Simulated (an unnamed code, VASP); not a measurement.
## Cross-check of B15P15C2 between VASP and the unnamed code

Aim: how closely do two programs agree when they are given the same cell, functional and k mesh? The cell is taken from a series of runs on this material, whose earlier steps may have relaxed, scaled, displaced or heated it; both programs get it as it stands.

Program: the unnamed code. Level of theory: plane waves, with VASP 6.6.1 beside it; LDA. Results are calculated unless marked as measured.

## (1) The starting structure

The cell holds 32 atoms: 2 C, 15 B and 15 P. Its edges and angles: a = 7.860 Å, b = 7.860 Å, c = 7.860 Å, α = 109.5°, β = 109.5°, γ = 109.5°. It derives from BP. Nearest the centre at fractional (0.000, 0.125, 0.000): C1 at 0.78 Å, C2 at 0.91 Å, B6 at 2.23 Å, B17 at 2.23 Å, B3 at 2.23 Å, P22 at 2.39 Å, P29 at 2.39 Å, P20 at 2.39 Å.

## (2) VASP: G0W0 gap, LDA

Quasiparticle shifts depend on high empty states and on the cores, so they are the hardest test of two PAW sets.

Lines of VASP's logs that name or quote its potential files are left out.

The run reads the wave functions of an earlier VASP run, which isn't shown here.

INCAR reads:

```
SYSTEM = B15P15C2
PREC = Accurate
ENCUT = 440
ISMEAR = 0
SIGMA = 0.01
LREAL = Auto
GGA = CA
NBANDS = 458
ALGO = EVGW0
NELMGW = 1
ENCUTGW = 85
NOMEGA = 64
PRECFOCK = Fast
NBANDSGW = 72
LWAVE = .FALSE.
LCHARG = .FALSE.
```

POSCAR reads:

```
B15P15C2
1.0
   -4.5380000000      4.5380000000     -4.5380000000
    4.5380000000      4.5380000000      4.5380000000
    4.5380000000     -4.5380000000     -4.5380000000
C B P
2 15 15
Direct
    0.0000000000      0.0260154203      0.0000000000
    0.0000000000      0.2405211545      0.0000000000
    0.2193198055      0.4658448671      0.2193198055
    0.4981012663      0.9960102977      0.4981012663
    0.7552803435      0.5072472269      0.7552803435
    0.7806801945      0.2465250615      0.0000000000
    0.0000000000      0.7519668834      0.2447196565
    0.2481844106      0.2508451974      0.4991973820
    0.5008026180      0.7516478155      0.7489870287
    0.5018987337      0.4979090314      0.0000000000
    0.7518155894      0.0026607868      0.2510129713
    0.0000000000      0.4979090314      0.5018987337
    0.2510129713      0.0026607868      0.7518155894
    0.2447196565      0.7519668834      0.0000000000
    0.4991973820      0.2508451974      0.2481844106
    0.7489870287      0.7516478155      0.5008026180
    0.0000000000      0.2465250615      0.7806801945
    0.2446290735      0.7406656044      0.2446290735
    0.5007561059      0.2519070226      0.5007561059
    0.7574079174      0.7628724871      0.7574079174
    0.7553709265      0.4960365309      0.0000000000
    0.0000000000      0.0054645698      0.2425920826
    0.2470699611      0.4967519772      0.4929348043
    0.5070651957      0.0038171729      0.7541351568
    0.4992438941      0.7511509168      0.0000000000
    0.7529300389      0.2496820161      0.2458648432
    0.0000000000      0.7511509168      0.4992438941
    0.2458648432      0.2496820161      0.7529300389
    0.2425920826      0.0054645698      0.0000000000
    0.4929348043      0.4967519772      0.2470699611
    0.7541351568      0.0038171729      0.5070651957
    0.0000000000      0.4960365309      0.7553709265
```

KPOINTS reads:

```
Automatic mesh
0
Gamma
2 2 2
0 0 0
```

PAW data sets: C_GW, B_GW and P_GW (LDA family, release 64).

Run with:

```bash
> export OMP_NUM_THREADS=3
> mpirun -np 1 vasp_std
```

Numbers of over 12 decimals in the logs are rounded to 6 here.

What it wrote:

```text
[banner, memory and clock lines left out]
running    1 mpi-ranks, on    1 nodes
[...]
Offloading initialized ...    1 GPUs detected
[...]
|                                                                             |
|           W    W    AA    RRRRR   N    N  II  N    N   GGGG   !!!           |
|           W    W   A  A   R    R  NN   N  II  NN   N  G    G  !!!           |
|           W    W  A    A  R    R  N N  N  II  N N  N  G       !!!           |
|           W WW W  AAAAAA  RRRRR   N  N N  II  N  N N  G  GGG   !            |
|           WW  WW  A    A  R   R   N   NN  II  N   NN  G    G                |
|           W    W  A    A  R    R  N    N  II  N    N   GGGG   !!!           |
|                                                                             |
|     The default for ENCUTGWSOFT is different in this version of VASP.       |
|     please manually set ENCUTGWSOFT =85 in the INCAR file.                  |
|                                                                             |

[...]

 allocating  64 responsefunctions rank=   682
 shmem allocating  64 responsefunctions rank=   682
 response function shared by NCSHMEM nodes    1
 Doing            64  frequencies on each core in blocks of            64
NQ=   1    0.0000    0.0000    0.0000,
|.........|.........|.........|.........|.........|.........|.........|.........
 performed        667000 updates of chi_q(r,r)
 total number of BLAS operations       2432.18 Gflops
NQ=   2    0.5000    0.0000    0.0000,
|.........|.........|.........|.........|.........|.........|.........|.........
 performed       1532000 updates of chi_q(r,r)
 total number of BLAS operations       5613.63 Gflops
NQ=   3    0.0000    0.5000    0.0000,
|.........|.........|.........|.........|.........|.........|.........|.........
 performed       2397000 updates of chi_q(r,r)
 total number of BLAS operations       8795.09 Gflops
NQ=   4    0.5000    0.5000    0.5000,
|.........|.........|.........|.........|.........|.........|.........|.........
 performed       3064000 updates of chi_q(r,r)
 total number of BLAS operations      11277.97 Gflops
 resolving degeneracies of screened two electron integrals

 calculate QP shifts <psi_nk| G(iteration)W_0 |psi_nk>: iteration 1
 entering main loop
[key lines of the parts left out:]
E-fermi :   7.3079
```

From OUTCAR (step 2):

```text
 QP shifts <psi_nk| G(iteration)W_0 |psi_nk>: iteration 1
 for sc-GW calculations column KS-energies equals QP-energies in previous step
 and V_xc(KS)=  KS-energies - (<T + V_ion + V_H > + <T+V_H+V_ion>^1  + <V_x>^1)
 k-point   1 :       0.0000    0.0000    0.0000
  band No.  KS-energies  QP-energies   sigma(KS)   V_xc(KS)     V^pw_x(r,r')   Z            occupation Imag(sigma)
    ...
     61       5.2332       5.2502     -12.9854     -13.0073     -15.1628       0.7766       2.0000       0.0522
     62       6.7695       6.9395     -13.2542     -13.4703     -14.9490       0.7865       2.0000       0.0408
     63       6.8229       7.0025     -13.3145     -13.5430     -15.0306       0.7863       2.0000       0.0408
     64       6.8229       7.0025     -13.3145     -13.5430     -15.0306       0.7863       2.0000       0.0408
     65       7.7929       8.5058     -10.3571     -11.2557      -6.6475       0.7934       0.0000      -0.0585
     66       8.2137       8.8965     -10.1676     -11.0264      -6.3954       0.7950       0.0000      -0.0590
     67       8.2137       8.8965     -10.1676     -11.0264      -6.3954       0.7950       0.0000      -0.0590
     68       8.3378       9.1145     -10.0736     -11.0444      -6.2837       0.8000       0.0000      -0.0576
    ...

[... 3 further parts left out ...]
[key lines of the parts left out:]
E-fermi :   7.3079
```

## (3) the unnamed code: G0W0 gap, LDA

The unnamed code runs on its PAW soft_1 files.

The same cell, functional (in two slightly different forms) and mesh now go to the unnamed code, which takes its cutoff from its data sets.

input.yaml reads:

```yaml
crystal:
  lattice:
    - [-4.538, 4.538, -4.538]
    - [4.538, 4.538, 4.538]
    - [4.538, -4.538, -4.538]
  atoms:
    - { symbol: C, position: [0.0, 0.0260154203, 0.0] }
    - { symbol: B, position: [0.2193198055, 0.4658448671, 0.2193198055] }
    - { symbol: B, position: [0.4981012663, -0.0039897023, 0.4981012663] }
    - { symbol: B, position: [0.7552803435, 0.5072472269, 0.7552803435] }
    - { symbol: B, position: [0.7806801945, 0.2465250615, 0.0] }
    - { symbol: B, position: [0.0, 0.7519668834, 0.2447196565] }
    - { symbol: B, position: [0.2481844106, 0.2508451974, 0.499197382] }
    - { symbol: B, position: [0.500802618, 0.7516478155, 0.7489870287] }
    - { symbol: B, position: [0.5018987337, 0.4979090314, 0.0] }
    - { symbol: B, position: [0.7518155894, 0.0026607868, 0.2510129713] }
    - { symbol: B, position: [0.0, 0.4979090314, 0.5018987337] }
    - { symbol: B, position: [0.2510129713, 0.0026607868, 0.7518155894] }
    - { symbol: B, position: [0.2447196565, 0.7519668834, 0.0] }
    - { symbol: B, position: [0.499197382, 0.2508451974, 0.2481844106] }
    - { symbol: B, position: [0.7489870287, 0.7516478155, 0.500802618] }
    - { symbol: B, position: [0.0, 0.2465250615, 0.7806801945] }
    - { symbol: C, position: [0.0, 0.2405211545, 0.0] }
    - { symbol: P, position: [0.2446290735, 0.7406656044, 0.2446290735] }
    - { symbol: P, position: [0.5007561059, 0.2519070226, 0.5007561059] }
    - { symbol: P, position: [0.7574079174, 0.7628724871, 0.7574079174] }
    - { symbol: P, position: [0.7553709265, 0.4960365309, 0.0] }
    - { symbol: P, position: [0.0, 0.0054645698, 0.2425920826] }
    - { symbol: P, position: [0.2470699611, 0.4967519772, 0.4929348043] }
    - { symbol: P, position: [0.5070651957, 0.0038171729, 0.7541351568] }
    - { symbol: P, position: [0.4992438941, 0.7511509168, 0.0] }
    - { symbol: P, position: [0.7529300389, 0.2496820161, 0.2458648432] }
    - { symbol: P, position: [0.0, 0.7511509168, 0.4992438941] }
    - { symbol: P, position: [0.2458648432, 0.2496820161, 0.7529300389] }
    - { symbol: P, position: [0.2425920826, 0.0054645698, 0.0] }
    - { symbol: P, position: [0.4929348043, 0.4967519772, 0.2470699611] }
    - { symbol: P, position: [0.7541351568, 0.0038171729, 0.5070651957] }
    - { symbol: P, position: [0.0, 0.4960365309, 0.7553709265] }
kpoints:
  mp_grid: { grid: [2, 2, 2] }
hamiltonian:
  xc: lda
  pseudopotentials: { kind: paw, paw: { folder: soft_1 }, xc_functional: pbe }
scf:
  occupations: { method: fixed }
gw:
  n_empty_bands: 394
  ecut_chi: 85.0
  qp_bands: [v5, c5]
  screening: { model: contour_deformation }
```

Run with:

```bash
> dft run input.yaml --threads 4 --pin off --max-ram 17510MiB --backend cpu --events-out ev --progress --plain --runs-dir out
```

What it wrote:

```text
Engine: dft, aarch64-unknown-linux-gnu
Pseudopotentials: kind: paw
Pseudopotential: C, paw, valence charge 4, recommended cutoff 420 eV (normal), soft_1/C.paw
Pseudopotential: B, paw, valence charge 3, recommended cutoff 420 eV (normal), soft_1/B.paw
Pseudopotential: P, paw, valence charge 5, recommended cutoff 420 eV (normal), soft_1/P.paw
Functional definition: SPW92
  exchange = slater_x
  correlation = pw_c
Crystal: 32 atoms, lattice volume = 373.812 Å³
Basis set: ecut = 420 eV, 7395 PW (Γ)
Bands: 96, of which v1, the nominal top of the filled ones, is band 64 counted from 1 (63 counted from 0)
Symmetry: 6 space group operations
Space group: R3m (ITA 160), of the structure as read, at distance tolerance 7.2e-5 Å
k-points: 4 of 8
Non-local potential: C, projectors of the file, l = 0: 2, l = 1: 2, l = 2: 1
Non-local potential: B, projectors of the file, l = 0: 2, l = 1: 2, l = 2: 1
Non-local potential: P, projectors of the file, l = 0: 2, l = 1: 2, l = 2: 1
PAW form: soft (Blöchl's): semilocal exchange-correlation on the pseudo side does not see the compensation charge
PAW frozen core: C, regenerated for the run's functional, and the local potential with it (the file was generated under x = pbe(κ = 0.804, μ = 0.219515), c = pbe(β = 0.066725))
PAW frozen core: B, regenerated for the run's functional, and the local potential with it (the file was generated under x = pbe(κ = 0.804, μ = 0.219515), c = pbe(β = 0.066725))
PAW frozen core: P, regenerated for the run's functional, and the local potential with it (the file was generated under x = pbe(κ = 0.804, μ = 0.219515), c = pbe(β = 0.066725))
PAW one-centre angular grid: C, 110 points (default); XC on 64 Gauss nodes
PAW one-centre angular grid: B, 110 points (default); XC on 64 Gauss nodes
PAW one-centre angular grid: P, 110 points (default); XC on 64 Gauss nodes
Initial density: superposition of atomic densities (chi_scale 0.1, normalization cell, long waves kept (reshape's long-wave potential 0.15 eV rms))
Initial wavefunctions: pseudopotential atomic-orbital guess
Functional: x = slater, c = lda
SCF iter   1: F=—  HF=-13644.068762 eV  |F-HF|=—  |Δ(HF+E_count)|=         —  Δρ=8.82e-2  dr2=3.56e1  ethr=3.10e-3  ⟨swp⟩=5.5  Hψ=1459  notcnv=0  defer=112
preconditioner: auto → Resta (q_TF=auto, 2.282 Å⁻¹)  ε∞=5.0  [insulator: Δε(μ)=1.920 eV  Ē_g=10.906 eV  n_scr=78 (ndim 8)  ℏωp=21.7 eV  f_vac=0.000  ε∞_Penn≈5.0]
SCF iter   2: F=—  HF=-13634.296149 eV  |F-HF|=—  |Δ(HF+E_count)|=    9.77e0  Δρ=3.99e-2  dr2=6.19e0  ethr=3.10e-3  ⟨swp⟩=3.0  Hψ=744  notcnv=0  defer=105
SCF iter   3: F=—  HF=-13632.084263 eV  |F-HF|=—  |Δ(HF+E_count)|=    2.21e0  Δρ=8.73e-3  dr2=3.13e-1  ethr=3.10e-3  ⟨swp⟩=2.2  Hψ=504  notcnv=0  defer=112
SCF iter   4: F=—  HF=-13631.995520 eV  |F-HF|=—  |Δ(HF+E_count)|=   8.87e-2  Δρ=1.92e-3  dr2=1.34e-2  ethr=2.44e-4  ⟨swp⟩=3.2  Hψ=712  notcnv=0  defer=118
SCF iter   5: F=—  HF=-13631.995465 eV  |F-HF|=—  |Δ(HF+E_count)|=   5.54e-5  Δρ=8.71e-4  dr2=2.90e-3  ethr=1.05e-5  ⟨swp⟩=3.0  Hψ=556  notcnv=0  defer=119
SCF iter   6: F=—  HF=-13631.995267 eV  |F-HF|=—  |Δ(HF+E_count)|=   1.98e-4  Δρ=1.29e-4  dr2=4.21e-5  ethr=2.26e-6  ⟨swp⟩=2.0  Hψ=544  notcnv=0  defer=118
SCF iter   7: F=—  HF=-13631.995280 eV  |F-HF|=—  |Δ(HF+E_count)|=   1.26e-5  Δρ=2.27e-5  dr2=1.28e-6  ethr=3.29e-8  ⟨swp⟩=2.2  Hψ=510  notcnv=0  defer=118
SCF iter   8: F=—  HF=-13631.995280 eV  |F-HF|=—  |Δ(HF+E_count)|=   4.60e-7  Δρ=7.37e-6  dr2=2.58e-7  ethr=7.81e-11  ⟨swp⟩=18.0  Hψ=2873  notcnv=0
SCF iter   9: F=-13631.995280 eV  HF=-13631.995280 eV  |F-HF|=1.36e-9  |Δ(HF+E_count)|=   4.30e-8  Δρ=1.77e-6  dr2=1.20e-8  ethr=7.81e-11  ⟨swp⟩=3.0  Hψ=817  notcnv=0
SCF 1 converged in 9 iterations: F = -13631.995280 eV  dr2 = 1.20e-8
  greatest PAW one-centre occupation: 0.761 electrons in one spin orbital (limit 2), on the P atom at site 30 (counted from 0), in its partial waves of l = 0
NSCF: frozen V_eff on 4 k-points
G₀W₀ screening: q 1/4
[... further progress lines ...]
NSCF: frozen V_eff on 1 k-points
SCF converged after 9 iterations
Free energy (F): -13631.995280 eV
Harris-Foulkes:  -13631.995280 eV  (|F-HF|=1.36e-9)
Internal energy: -13631.995280 eV  (E = F + TS)
E sigma→0 (E₀):  -13631.995280 eV
Fermi energy:    8.785218 eV
--- Per-component energies (eV) ---
  E_band       = 294.386118
  E_kinetic    = 1954.651419
  E_local      = -1161.216841  (includes V_loc(G=0)·N_el)
  E_nonlocal   = 669.716120
  E_hartree    = 317.881270
  E_xc         = -1673.032162
  E_vxc        = -1621.752660  (∫ρ·V_xc dr)
  E_paw        = -9202.190130  (= ΣΔE_a)
  E_vpaw       = -182.773825  (= ΣTr[D̂ρ^β])
  E_aug_tail   = 0.000144  (compensation charges beyond the density's cutoff)
  E_ewald      = -4540.378554
  E_core_change = 2.573453  (= ΣΔE_core)
  E_smearing   = -0.000000  (= −TS)
  E_closure    = 0.000000  (closes the sum)
  Σ components = -13631.995280   (vs F -13631.995280, Δ=0.00e0)
--- Band table (eV) ---
  k-point 0: bands = [... 60 lower, 7.1954, 8.7320, 8.7852, 8.7852, 9.7564, 10.1783, 10.1783, 10.2977, ... 28 higher]
  k-point 1: bands = [... 60 lower, 6.7728, 6.8522, 8.1692, 8.4609, 10.5881, 10.9771, 11.4037, 11.4152, ... 28 higher]
  k-point 2: bands = [... 60 lower, 6.7319, 6.7583, 8.1740, 8.4707, 10.5496, 10.9589, 11.2681, 11.5409, ... 28 higher]
  k-point 3: bands = [... 60 lower, 7.1301, 7.1752, 7.2544, 7.2544, 10.0640, 10.5086, 10.5086, 10.5202, ... 28 higher]
--- G₀W₀: contour deformation, 6 samples at zero and on the imaginary axis and 1 off it, 8 q-points, 394 empty bands' worth ---
  eigenvalues of the whole cell's RPA ε∞ on this k-mesh (on a slab, of 1 + 4πα/V) = 9.6093, 9.6093, 9.6176; static W/v taken at q = 0 is 0.104036
  bands read: the sum over 458 bands ends inside a degenerate multiplet in 1 slot, whose members it reads at an even weight; the widest, k=0: bands 458 to 459 (counted from 1) at 1/2 each
    ik  band        ε_KS         Σx   Σc(E_QP)       V_xc       Z   E_QP_lin       E_QP  E_QP is
     0    60      7.0975   -16.6875     2.1504   -14.5319  0.7783     7.0923     7.0923  root
     0    61      7.1954   -16.6951     2.1508   -14.5423  0.7784     7.1933     7.1933  root
     0    62      8.7320   -16.4696     1.6211   -14.9947  0.7875     8.8781     8.8783  root
     0    63      8.7852   -16.5169     1.6399   -15.0333  0.7873     8.9413     8.9415  root
     0    64      8.7852   -16.5169     1.6399   -15.0333  0.7873     8.9413     8.9415  root
     0    65      9.7564    -7.6267    -3.9083   -12.2375  0.7979    10.4630    10.4589  root
     0    66     10.1783    -7.2690    -3.9603   -11.8994  0.7996    10.8522    10.8484  root
     0    67     10.1783    -7.2690    -3.9603   -11.8994  0.7996    10.8522    10.8484  root
     0    68     10.2977    -7.3369    -4.0069   -12.1162  0.8041    11.0753    11.0701  root
     0    69     10.2977    -7.3369    -4.0069   -12.1162  0.8041    11.0753    11.0701  root
     1    60      6.7055   -16.5666     2.2437   -14.3062  0.7755     6.6888     6.6888  root
     1    61      6.7728   -16.7055     2.2127   -14.4790  0.7751     6.7590     6.7590  root
     1    62      6.8522   -16.6369     2.2305   -14.3888  0.7761     6.8345     6.8345  root
     1    63      8.1692   -16.7687     1.8414   -15.0434  0.7842     8.2851     8.2853  root
     1    64      8.4609   -16.6081     1.7306   -14.9922  0.7859     8.5755     8.5756  root
     1    65     10.5881    -7.6252    -4.0986   -12.5063  0.7963    11.3764    11.3706  root
     1    66     10.9771    -7.1709    -4.1104   -12.0316  0.8000    11.7326    11.7273  root
     1    67     11.4037    -8.2968    -4.2654   -13.4364  0.7876    12.2863    12.2780  root
     1    68     11.4152    -7.9508    -4.2213   -13.0339  0.7902    12.2848    12.2770  root
     1    69     11.5868    -7.6495    -4.2527   -12.7461  0.7919    12.4383    12.4307  root
     2    60      6.6768   -16.8532     2.2505   -14.5742  0.7747     6.6482     6.6482  root
     2    61      6.7319   -16.6571     2.2523   -14.3808  0.7762     6.7078     6.7079  root
     2    62      6.7583   -16.5991     2.2302   -14.3601  0.7753     6.7494     6.7494  root
     2    63      8.1740   -16.7524     1.8231   -15.0570  0.7843     8.3016     8.3017  root
[...]
3    62      7.1752   -16.8869     2.1767   -14.7136  0.7788     7.1787     7.1787  root
     3    63      7.2544   -16.8447     2.1551   -14.6961  0.7791     7.2609     7.2609  root
     3    64      7.2544   -16.8447     2.1551   -14.6961  0.7791     7.2609     7.2609  root
     3    65     10.0640    -8.4113    -3.8450   -13.0465  0.7963    10.8595    10.8542  root
     3    66     10.5086    -8.1293    -3.9320   -12.8851  0.7954    11.3384    11.3324  root
     3    67     10.5086    -8.1293    -3.9320   -12.8851  0.7954    11.3384    11.3324  root
     3    68     10.5202    -7.9833    -3.9255   -12.7185  0.7967    11.3355    11.3298  root
     3    69     10.7058    -7.9265    -3.9511   -12.6732  0.7966    11.5070    11.5013  root
```

It took 2 min on 4 threads of Arm Neoverse V1, shared host; peak memory 3 GiB.

## (4) Comparison

Known differences besides the potentials themselves: the two LDA forms differ slightly; fixed occupations in the unnamed code, narrow Gaussian smearing in VASP; the cutoff is 420 eV in the unnamed code and 440 eV in VASP (PREC = Accurate, projectors in real space); VASP's log shows a relativistic correction to its local exchange, the unnamed code's none; the unnamed code integrates over frequency by contour deformation, VASP on a grid of NOMEGA points; the unnamed code's G0W0 levels solve the quasiparticle equation, VASP's are linearised. Total energies have different zeros and are not compared.

The two programs side by side:

```
                   quantity  unnamed  VASP  difference
  G0W0 gap on the mesh (eV)    1.52  1.50       +0.01
Kohn-Sham gap under it (eV)    0.97  0.97        0.00
```

## (5) Outcome

* difference in G0W0 gap on the mesh (G0W0 gap, LDA): 0.014 eV

**Reading.** The difference in G0W0 gap on the mesh is 0.014 eV (G0W0 gap, LDA). How closely two codes agree says nothing of how well the functional describes the real material.

[Lines on the potential files, build, host, timing and source positions are cut from VASP's logs without a mark.]

[Logs are printed without paths, hosts, clocks, repeated set-up lines and the standing remarks that a program may print on its own settings, such as how far it seeks lower states.]

[Hosts, paths, dates, database ids (printed as entryN), source tags and the programs' standing remarks are cut or masked in the printed files.]

[VASP runs that did not converge can be left out without a line of their own.]
